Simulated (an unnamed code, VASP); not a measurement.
# Cross-check of Nb2NF2 between VASP and the unnamed code, part 2 of 2

Wanted: the spread between two codes on one cell, functional and k mesh. The cell is taken from a series of runs on this material, whose earlier steps may have relaxed, scaled, displaced or heated it; both programs get it as it stands.

VASP 6.6.1 and the unnamed code.

So far: The structure; VASP: zone-centre phonons, PBE.

## 2. VASP: zone-centre phonons, PBE (continued)

Level of this step: PBE; plane waves and PAW (N, Nb_sv, F) (VASP).

Numbers of over 12 decimals in the logs are rounded to 6 here.

From OUTCAR (step 2):

```text
ion  position               nearest neighbor table
   1  0.000  0.000  0.301-   3 2.15   2 2.15   3 2.15   2 2.15   3 2.15   2 2.15
   2  0.333  0.667  0.332-   1 2.15   1 2.15   1 2.15   4 2.30   4 2.30   4 2.30   3 2.78   3 2.78
                             3 2.78
   3  0.667  0.333  0.271-   1 2.15   1 2.15   1 2.15   5 2.30   5 2.30   5 2.30   2 2.78   2 2.78
                             2 2.78
   4  0.667  0.333  0.372-   2 2.30   2 2.30   2 2.30
   5  0.333  0.667  0.231-   3 2.30   3 2.30   3 2.30

  LATTYP: Found a hexagonal cell.
 ALAT       =     3.2735700569
 C/A-ratio  =    10.1418327462

 Subroutine GETGRP returns: Found 12 space group operations
 (whereof  6 operations were pure point group operations)

The static configuration has the point symmetry C_3v.
 The point group associated with its full space group is D_3d.

 Found     19 irreducible k-points:

   k-points           NKPTS =     19   k-points in BZ     NKDIM =     19   number of bands    NBANDS=     28

   dimension x,y,z NGX =    28 NGY =   28 NGZ =  270
   dimension x,y,z NGXF=    56 NGYF=   56 NGZF=  540

   ENCUT  =  600.0 eV  44.10 Ry    6.64 a.u.   6.54  6.54 66.31*2*pi/ulx,y,z

   NELECT =      45.0000    total number of electrons

 k-points in reciprocal lattice and weights: Automatic mesh
   0.00000000  0.00000000  0.00000000       0.007
   0.08333333 -0.00000000  0.00000000       0.042
   0.16666667 -0.00000000  0.00000000       0.042
   0.25000000 -0.00000000  0.00000000       0.042
   0.33333333 -0.00000000  0.00000000       0.042
   0.41666667 -0.00000000  0.00000000       0.042
   0.50000000 -0.00000000  0.00000000       0.021
   0.08333333  0.08333333  0.00000000       0.042
   0.16666667  0.08333333  0.00000000       0.083
[...]
0.33333333  0.25000000  0.00000000       0.083
   0.33333333  0.33333333  0.00000000       0.014

 average (electrostatic) potential at core
       1 -72.1929       2 -91.2593       3 -91.2593       4 -83.2974       5 -83.2974

  Total       -0.1920643     -0.1920643     -0.1926316     -0.0000000     -0.0000000      0.0000000
  in kB       -0.9987234     -0.9987234     -1.0016733     -0.0000000     -0.0000000      0.0000000
  external PRESSURE =      -0.9997067 kB  Pullay stress =       0.0000000 kB

  energy-cutoff  :      600.00
  volume of cell :      308.11
      direct lattice vectors                 reciprocal lattice vectors
     3.273570057  0.000000000  0.000000000     0.305476890  0.176367165  0.000000000
    -1.636785028  2.834994830  0.000000000     0.000000000  0.352734329  0.000000000
     0.000000000  0.000000000 33.200000000     0.000000000  0.000000000  0.030120482

 POSITION                                       TOTAL-FORCE (eV/Angst)
 -----------------------------------------------------------------------------------
      0.00000      0.00000     10.00000        -0.000000      0.000000      0.000000
     -0.00000      1.89000     11.01672         0.000000      0.000000     -0.016460
      1.63679      0.94500      8.98328        -0.000000     -0.000000      0.016460
      1.63679      0.94500     12.33395         0.000000     -0.000000     -0.001378
     -0.00000      1.89000      7.66605        -0.000000      0.000000      0.001378
 -----------------------------------------------------------------------------------
    total drift:                                0.000000      0.000000      0.000161

 Eigenvectors and eigenvalues of the dynamical matrix
 ----------------------------------------------------

   1 f  =   18.729421 THz   117.680420 2PiTHz  624.746222 cm-1    77.458625 meV
             X         Y         Z           dx          dy          dz
      0.000000  0.000000 10.000000     0.880727    0.401335   -0.000000
     -0.000000  1.889997 11.016722    -0.159939   -0.072882   -0.000000
      1.636785  0.944998  8.983278    -0.159939   -0.072882   -0.000000
      1.636785  0.944998 12.333955    -0.024633   -0.011225    0.000000
     -0.000000  1.889997  7.666045    -0.024633   -0.011225   -0.000000

   2 f  =   18.729421 THz   117.680420 2PiTHz  624.746222 cm-1    77.458625 meV
             X         Y         Z           dx          dy          dz
      0.000000  0.000000 10.000000     0.401335   -0.880727    0.000000
     -0.000000  1.889997 11.016722    -0.072882    0.159939   -0.000000
      1.636785  0.944998  8.983278    -0.072882    0.159939   -0.000000
      1.636785  0.944998 12.333955    -0.011225    0.024633   -0.000000
     -0.000000  1.889997  7.666045    -0.011225    0.024633   -0.000000

   3 f  =   12.564266 THz    78.943613 2PiTHz  419.098812 cm-1    51.961607 meV
             X         Y         Z           dx          dy          dz
      0.000000  0.000000 10.000000    -0.000000    0.000000   -0.000000
     -0.000000  1.889997 11.016722     0.000000    0.000000    0.507378
      1.636785  0.944998  8.983278    -0.000000   -0.000000   -0.507378
      1.636785  0.944998 12.333955     0.000000   -0.000000   -0.492511
     -0.000000  1.889997  7.666045    -0.000000    0.000000    0.492511

   4 f  =   11.952405 THz    75.099175 2PiTHz  398.689313 cm-1    49.431153 meV
             X         Y         Z           dx          dy          dz
      0.000000  0.000000 10.000000    -0.000000    0.000000    0.385458
     -0.000000  1.889997 11.016722     0.000000    0.000000    0.205013
      1.636785  0.944998  8.983278    -0.000000   -0.000000    0.205013
      1.636785  0.944998 12.333955    -0.000000   -0.000000   -0.619420
     -0.000000  1.889997  7.666045     0.000000   -0.000000   -0.619420

   5 f  =    9.704156 THz    60.973012 2PiTHz  323.695810 cm-1    40.133147 meV
             X         Y         Z           dx          dy          dz
      0.000000  0.000000 10.000000     0.000000    0.000000    0.889697
     -0.000000  1.889997 11.016722    -0.000000    0.000000   -0.260573
      1.636785  0.944998  8.983278     0.000000   -0.000000   -0.260573
      1.636785  0.944998 12.333955    -0.000000   -0.000000    0.190581
     -0.000000  1.889997  7.666045     0.000000   -0.000000    0.190581

   6 f  =    8.182734 THz    51.413635 2PiTHz  272.946633 cm-1    33.841054 meV
             X         Y         Z           dx          dy          dz
      0.000000  0.000000 10.000000    -0.000000    0.000000   -0.000000
     -0.000000  1.889997 11.016722     0.000000   -0.000000   -0.492511
      1.636785  0.944998  8.983278    -0.000000    0.000000    0.492511
      1.636785  0.944998 12.333955    -0.000000    0.000000   -0.507378
     -0.000000  1.889997  7.666045     0.000000   -0.000000    0.507378

   7 f  =    7.253284 THz    45.573724 2PiTHz  241.943496 cm-1    29.997157 meV
             X         Y         Z           dx          dy          dz
      0.000000  0.000000 10.000000    -0.000000    0.000000   -0.000000
     -0.000000  1.889997 11.016722     0.393513    0.179315   -0.000000
      1.636785  0.944998  8.983278    -0.393513   -0.179315   -0.000000
      1.636785  0.944998 12.333955    -0.509095   -0.231983    0.000000
     -0.000000  1.889997  7.666045     0.509095    0.231983   -0.000000

   8 f  =    7.253284 THz    45.573724 2PiTHz  241.943496 cm-1    29.997157 meV
             X         Y         Z           dx          dy          dz
      0.000000  0.000000 10.000000     0.000000   -0.000000   -0.000000
     -0.000000  1.889997 11.016722     0.179315   -0.393513    0.000000
      1.636785  0.944998  8.983278    -0.179315    0.393513   -0.000000
      1.636785  0.944998 12.333955    -0.231983    0.509095    0.000000
     -0.000000  1.889997  7.666045     0.231983   -0.509095   -0.000000

   9 f  =    6.317606 THz    39.694690 2PiTHz  210.732656 cm-1    26.127508 meV
             X         Y         Z           dx          dy          dz
      0.000000  0.000000 10.000000     0.060146    0.027409   -0.000000
     -0.000000  1.889997 11.016722     0.256268    0.116781    0.000000
      1.636785  0.944998  8.983278     0.256268    0.116781    0.000000
      1.636785  0.944998 12.333955    -0.588677   -0.268260   -0.000000
     -0.000000  1.889997  7.666045    -0.588677   -0.268260    0.000000

  10 f  =    6.317606 THz    39.694690 2PiTHz  210.732656 cm-1    26.127508 meV
             X         Y         Z           dx          dy          dz
      0.000000  0.000000 10.000000    -0.027409    0.060146   -0.000000
     -0.000000  1.889997 11.016722    -0.116781    0.256268    0.000000
      1.636785  0.944998  8.983278    -0.116781    0.256268   -0.000000
      1.636785  0.944998 12.333955     0.268260   -0.588677    0.000000
     -0.000000  1.889997  7.666045     0.268260   -0.588677   -0.000000

  11 f  =    4.615542 THz    29.000309 2PiTHz  153.957926 cm-1    19.088341 meV
             X         Y         Z           dx          dy          dz
      0.000000  0.000000 10.000000    -0.000000    0.000000    0.000000
     -0.000000  1.889997 11.016722     0.509097    0.231978    0.000000
      1.636785  0.944998  8.983278    -0.509097   -0.231978    0.000000
      1.636785  0.944998 12.333955     0.393515    0.179311    0.000000
     -0.000000  1.889997  7.666045    -0.393515   -0.179311    0.000000

  12 f  =    4.615542 THz    29.000309 2PiTHz  153.957926 cm-1    19.088341 meV
             X         Y         Z           dx          dy          dz
      0.000000  0.000000 10.000000     0.000000    0.000000    0.000000
     -0.000000  1.889997 11.016722     0.231978   -0.509097    0.000000
      1.636785  0.944998  8.983278    -0.231978    0.509097    0.000000
      1.636785  0.944998 12.333955     0.179311   -0.393515   -0.000000
     -0.000000  1.889997  7.666045    -0.179311    0.393515    0.000000

  13 f/i=    0.015540 THz     0.097643 2PiTHz    0.518372 cm-1     0.064270 meV
             X         Y         Z           dx          dy          dz
      0.000000  0.000000 10.000000    -0.047511    0.237959   -0.000000
     -0.000000  1.889997 11.016722    -0.122243    0.612253   -0.000000
      1.636785  0.944998  8.983278    -0.122243    0.612253   -0.000000
      1.636785  0.944998 12.333955    -0.055643    0.278687   -0.000000
     -0.000000  1.889997  7.666045    -0.055643    0.278687   -0.000000

  14 f/i=    0.015540 THz     0.097643 2PiTHz    0.518372 cm-1     0.064270 meV
             X         Y         Z           dx          dy          dz
      0.000000  0.000000 10.000000    -0.237959   -0.047511    0.000000
     -0.000000  1.889997 11.016722    -0.612253   -0.122243    0.000000
      1.636785  0.944998  8.983278    -0.612253   -0.122243    0.000000
      1.636785  0.944998 12.333955    -0.278687   -0.055643    0.000000
     -0.000000  1.889997  7.666045    -0.278687   -0.055643    0.000000

  15 f/i=    0.021082 THz     0.132462 2PiTHz    0.703222 cm-1     0.087188 meV
             X         Y         Z           dx          dy          dz
      0.000000  0.000000 10.000000     0.000000    0.000000    0.244665
     -0.000000  1.889997 11.016722     0.000000    0.000000    0.624557
      1.636785  0.944998  8.983278     0.000000    0.000000    0.624557
      1.636785  0.944998 12.333955     0.000000    0.000000    0.282839
     -0.000000  1.889997  7.666045     0.000000    0.000000    0.282839

 ELASTIC MODULI CONTR FROM IONIC RELAXATION (kBar)
 Direction    XX          YY          ZZ          XY          YZ          ZX
 --------------------------------------------------------------------------------
 XX        -252.2922     26.5951   -246.3373     -0.0000    143.7299      0.0000
 YY          26.5951   -252.2922   -246.3373     -0.0000   -143.7299     -0.0000
 ZZ        -246.3373   -246.3373   -559.0385     -0.0000      0.0000      0.0000
 XY          -0.0000     -0.0000     -0.0000   -139.4436     -0.0000    153.6508
 YZ         143.7299   -143.7299      0.0000     -0.0000   -177.5360     -0.0000
 ZX           0.0000     -0.0000      0.0000    153.6508     -0.0000   -201.0983
 --------------------------------------------------------------------------------
```

## 3. The unnamed code: zone-centre phonons, PBE

The unnamed code runs on its default PAW (the set named soft_2) files.

The same cell, functional, mesh and smearing now go to the unnamed code, which takes its cutoff from its data sets.

Contents of input.yaml:

```yaml
crystal:
  lattice:
    - [3.2735700569, 0.0, 0.0]
    - [-1.6367850284, 2.8349948303, 0.0]
    - [0.0, 0.0, 33.2]
  atoms:
    - { symbol: "N", position: [0.0, 0.0, 0.3012048193] }
    - { symbol: Nb, position: [0.3333333333, 0.6666666667, 0.3318289633] }
    - { symbol: Nb, position: [0.6666666667, 0.3333333333, 0.2705806753] }
    - { symbol: F, position: [0.6666666667, 0.3333333333, 0.3715046654] }
    - { symbol: F, position: [0.3333333333, 0.6666666667, 0.2309049732] }
  periodic: [true, true, false]
kpoints:
  mp_grid: { grid: [12, 12, 1] }
hamiltonian:
  xc: pbe
scf:
  occupations: { method: methfessel_paxton, width: 0.15 }
output:
  eigenvalues: true
phonons:
  method: dfpt
```

Command:

```bash
$ dft run input.yaml --threads 8 --pin off --max-ram 14336MiB --backend cpu --events-out ev --progress --plain --runs-dir out
```

The log of the run:

```text
Warning: crystal.symmetry: narrowed to the stabiliser of the run's FFT grids — unitary ops 12 → 6. A phonons.method: dfpt run fills in the rows of the dynamical matrix that it does not solve by its symmetry operations, which is exact only for operations that map its FFT grids onto themselves: filled in by any other, the frequencies could depend on the order in which like atoms are typed, or, by more than the grids' own error, on where the crystal sits among the grids' points. Excluded: 6 operations. The run can therefore solve more perturbations, solve them on more k-points, or both, and cost more. [rest of the remark cut]
Engine: dft, aarch64-unknown-linux-gnu
Pseudopotentials: kind: paw
Pseudopotential: N, paw, valence charge 5, recommended cutoff 420 eV (normal), N.paw
Pseudopotential: Nb, paw, valence charge 13, recommended cutoff 420 eV (normal), Nb.paw
Pseudopotential: F, paw, valence charge 7, recommended cutoff 420 eV (normal), F.paw
Functional definition: PBE
  parameter kappa = 0.804
  parameter beta = 0.066725
  exchange = pbe_x(kappa = kappa, mu = beta*pi^2/3)
  correlation = pbe_c(beta = beta)
Crystal: 5 atoms, lattice volume = 308.114 Å³
Basis set: ecut = 420 eV, 6135 PW (Γ), exchange–correlation on 48×48×450 points (8 copies of the dense FFT grid, shifted against one another)
Bands: 28, of which v1, the nominal top of the filled ones, is band 23 counted from 1 (22 counted from 0)
Symmetry: 12 space group operations
k-points: 43 of 144 (irreducible under 2 space group operations, time reversal used)
Non-local potential: N, projectors of the file, l = 0: 2, l = 1: 2, l = 2: 1
Non-local potential: Nb, projectors of the file, l = 0: 3, l = 1: 2, l = 2: 2, l = 3: 1
Non-local potential: F, projectors of the file, l = 0: 2, l = 1: 2, l = 2: 1
PAW form: soft (Blöchl's): semilocal exchange-correlation on the pseudo side does not see the compensation charge
PAW one-centre angular grid: N, 110 points (default); XC on 64 Gauss nodes
PAW one-centre angular grid: Nb, 590 points (default); XC on 64 Gauss nodes
PAW one-centre angular grid: F, 110 points (default); XC on 64 Gauss nodes
Initial density: superposition of atomic densities (neutral atoms: chi_scale 0, normalization atom), corrected by the library's trained network
Initial wavefunctions: pseudopotential atomic-orbital guess
Functional: x = pbe(κ = 0.804, μ = 0.219515), c = pbe(β = 0.066725)
SCF iter   1: F=—  HF=-11108.533451 eV  |F-HF|=—  |Δ(HF+E_count)|=         —  Δρ=4.70e-3  dr2=4.30e-2  ethr=1.77e-3  ⟨swp⟩=11.6  Hψ=8729  notcnv=0
preconditioner: auto → LDOS  [insulator: Δε(μ)=0.148 eV  Ē_g=8.461 eV  σ=0.150 eV  W_gap=0.59  n_scr=20 (ndim 8)  ℏωp=10.6 eV  f_vac=0.785  D(μ)=1.45/eV (n_scr^D=8)  ε∞_Penn≈2.6  β→1.0]
SCF iter   2: F=—  HF=-11108.533041 eV  |F-HF|=—  |Δ(HF+E_count)|=   4.10e-4  S|Δr|=    0.00e0  Δρ=2.35e-3  dr2=1.22e-2  ethr=9.55e-5  ⟨swp⟩=3.5  Hψ=3240  notcnv=0  defer=1
SCF iter   3: F=—  HF=-11108.529794 eV  |F-HF|=—  |Δ(HF+E_count)|=   3.25e-3  S|Δr|=    0.00e0  Δρ=6.59e-4  dr2=9.18e-4  ethr=2.70e-5  ⟨swp⟩=3.7  Hψ=2865  notcnv=0  defer=2
SCF iter   4: F=—  HF=-11108.529667 eV  |F-HF|=—  |Δ(HF+E_count)|=   1.27e-4  S|Δr|=    0.00e0  Δρ=1.69e-4  dr2=5.60e-5  ethr=2.04e-6  ⟨swp⟩=3.0  Hψ=2233  notcnv=0  defer=1
SCF iter   5: F=—  HF=-11108.529669 eV  |F-HF|=—  |Δ(HF+E_count)|=   2.53e-6  S|Δr|=    0.00e0  Δρ=2.90e-5  dr2=2.38e-6  ethr=1.24e-7  ⟨swp⟩=3.7  Hψ=2884  notcnv=0  defer=2
SCF iter   6: F=—  HF=-11108.529465 eV  |F-HF|=—  |Δ(HF+E_count)|=   2.04e-4  S|Δr|=    0.00e0  Δρ=8.60e-6  dr2=1.65e-7  ethr=5.30e-9  ⟨swp⟩=3.3  Hψ=2641  notcnv=0  defer=1
SCF iter   7: F=—  HF=-11108.529466 eV  |F-HF|=—  |Δ(HF+E_count)|=   7.32e-7  S|Δr|=    0.00e0  Δρ=1.97e-6  dr2=9.95e-9  ethr=3.67e-10  ⟨swp⟩=4.0  Hψ=2857  notcnv=0  defer=1
SCF iter   8: F=—  HF=-11108.529466 eV  |F-HF|=—  |Δ(HF+E_count)|=   8.03e-8  S|Δr|=    0.00e0  Δρ=5.52e-7  dr2=5.87e-10  ethr=2.21e-11  ⟨swp⟩=3.2  Hψ=2622  notcnv=0  defer=1
SCF iter   9: F=—  HF=-11108.529466 eV  |F-HF|=—  |Δ(HF+E_count)|=   1.30e-8  S|Δr|=    0.00e0  Δρ=1.36e-7  dr2=3.02e-11  ethr=1.31e-12  ⟨swp⟩=4.0  Hψ=2986  notcnv=0  defer=1
SCF iter  10: F=-11108.529466 eV  HF=-11108.529466 eV  |F-HF|=1.33e-10  |Δ(HF+E_count)|=  7.46e-10  S|Δr|=    0.00e0  Δρ=2.25e-8  dr2=6.13e-13  ethr=1.00e-12  ⟨swp⟩=18.1  Hψ=9967  notcnv=0
SCF 1 converged in 10 iterations: F = -11108.529466 eV  dr2 = 6.13e-13
  greatest PAW one-centre occupation: 0.998 electrons in one spin orbital (limit 2), on the Nb atom at site 2 (counted from 0), in its partial waves of l = 0
DFPT response loops at Γ: preconditioner auto → none (partly filled bands, converged f_vac=0.785); β = 0.50; Broyden in place of MSR1
SCF converged after 10 iterations
Stability not checked: this state was not tested for a lower state beside it, because cold or Methfessel-Paxton smearing, or corrected tetrahedra, fill the levels in a way that the test cannot read (fill_not_monotonic; see scf.lower_state_search)
Free energy (F): -11108.529466 eV
Harris-Foulkes:  -11108.529466 eV  (|F-HF|=1.33e-10)
Internal energy: -11108.533694 eV  (E = F + TS)
E sigma→0 (E₀):  -11108.530523 eV
Entropy (-TS):   0.004228 eV (0.846 meV/atom)
Fermi energy:    -3.940491 eV
Step filling:    the computed levels leave a gap of 0.0630 eV = 0.4 smearing widths at the electron count; against every level under it full and every level over it empty, smearing changes F+E_penalty+E_count by +0.818 meV and its σ→0 estimate by -0.239 meV
--- Per-component energies (eV) ---
  E_band       = -1063.928996
  E_kinetic    = 1335.857220
  E_local      = -130739.674791  (includes V_loc(G=0)·N_el)
  E_nonlocal   = 432.996257
  E_hartree    = 64489.892236
  E_xc         = -571.128330
  E_vxc        = -707.481419  (∫ρ·V_xc dr)
  E_paw        = -6674.840209  (= ΣΔE_a)
  E_vpaw       = -365.414941  (= ΣTr[D̂ρ^β])
  E_aug_tail   = 0.004210  (compensation charges beyond the density's cutoff)
  E_ewald      = 60618.359713
  E_smearing   = 0.004228  (= −TS)
  E_closure    = 0.000000  (closes the sum)
  Σ components = -11108.529466   (vs F -11108.529466, Δ=0.00e0)
--- Band table (eV; the first three rows and the last of 43) ---
  k-point 0: bands = [... 19 lower, -9.8475, -6.1868, -6.1868, -4.0623, -3.6367, -2.7211, -2.7211, -2.3178, ... 1 higher]
  k-point 1: bands = [... 19 lower, -9.8182, -6.3138, -6.0574, -4.1086, -3.4616, -2.8381, -2.7279, -2.5671, ... 1 higher]
  k-point 2: bands = [... 19 lower, -9.7982, -6.5957, -5.6972, -4.2909, -3.3914, -2.6813, -2.6083, -2.4786, ... 1 higher]
  k-point 42: bands = [... 19 lower, -9.9069, -6.2691, -5.7801, -3.8069, -2.5433, -2.4029, -1.8411, -1.7526, ... 1 higher]
--- Phonons (Γ-DFPT): 10 representative perturbations + reference, on 43 of 144 k-points (Σ response iterations 52) ---
  ASR residual: 4.440e-5 → 0.000e0 eV/Å²; symmetrization residual: 1.021e-5 eV/Å²
  The last average, over the group as it would stand without the narrowing to the FFT grids, took up to 2.657e-6 eV/Å² of the zone centre's force constants
  ASR residual per site (eV/Å²): 4.44e-5 2.30e-5 2.57e-5 7.49e-6 5.13e-6
  Γ frequencies (cm⁻¹): 0.00 0.00 0.00 154.29 154.29 209.57 209.57 240.90 240.90 271.68 324.01 391.52 418.38 625.83 625.83
  non-analytic LO–TO correction: not included (Born effective charges unavailable; polar crystals: no LO–TO splitting at Γ)
```

The job ended after 76 s (8 threads of Arm Neoverse V1, shared host; peak memory 1.7 GiB).

In the SCF lines HF is the Harris–Foulkes energy and dr2 the Hartree energy of the density residual, in eV; the loop may stop once dr2 is under the threshold and the program's other checks hold. Hψ counts applications of the Hamiltonian.

## 4. Differences

Known differences besides the potentials themselves: the unnamed code cuts the interaction across the vacuum, VASP repeats the sheet without a dipole correction; the cutoff is 420 eV in the unnamed code and 600 eV in VASP. Total energies have different zeros and are not compared.

Both answers:

| quantity | unnamed code | VASP | difference |
| --- | --- | --- | --- |
| optical mode 1 to 2 (cm⁻¹) | 154.3 | 154.0 | +0.22 % |
| optical mode 3 to 4 (cm⁻¹) | 209.6 | 210.7 | -0.55 % |
| optical mode 5 to 6 (cm⁻¹) | 240.9 | 241.9 | -0.43 % |
| optical mode 7 (cm⁻¹) | 271.7 | 272.9 | -0.46 % |
| optical mode 8 (cm⁻¹) | 324.0 | 323.7 | +0.10 % |
| optical mode 9 (cm⁻¹) | 391.5 | 398.7 | -1.80 % |
| optical mode 10 (cm⁻¹) | 418.4 | 419.1 | -0.17 % |
| optical mode 11 to 12 (cm⁻¹) | 625.8 | 624.7 | +0.17 % |

Modes are paired by rising frequency, not by their patterns, so a pair may set unlike modes beside each other; they are those without the splitting of longitudinal modes. Where the cell holds vacuum, a pressure given here is an average over it and none of the material.

## 5. Summary of results

```
r.m.s. difference of the optical zone-centre modes, each program's sorted by frequency (zone-centre phonons, PBE) : 2.3 cm⁻¹
difference in optical mode 9 (zone-centre phonons, PBE)                                                           : -1.8 %
```

**Reading.** The r.m.s. difference of the optical zone-centre modes, each program's sorted by frequency is 2.3 cm⁻¹ (zone-centre phonons, PBE). Among the rows given in per cent, the largest difference of the zone-centre phonons, PBE pair is in optical mode 9, -1.8 %. How closely two codes agree says nothing of how well the functional describes the real material.

[Lines on the potential files, build, host, timing and source positions are cut from VASP's logs without a mark.]

[Logs are printed without paths, hosts, clocks, repeated set-up lines and the standing remarks that a program may print on its own settings, such as how far it seeks lower states.]

[Hosts, paths, dates, database ids (printed as entryN), source tags and the programs' standing remarks are cut or masked in the printed files.]

[VASP runs that did not converge can be left out without a line of their own.]
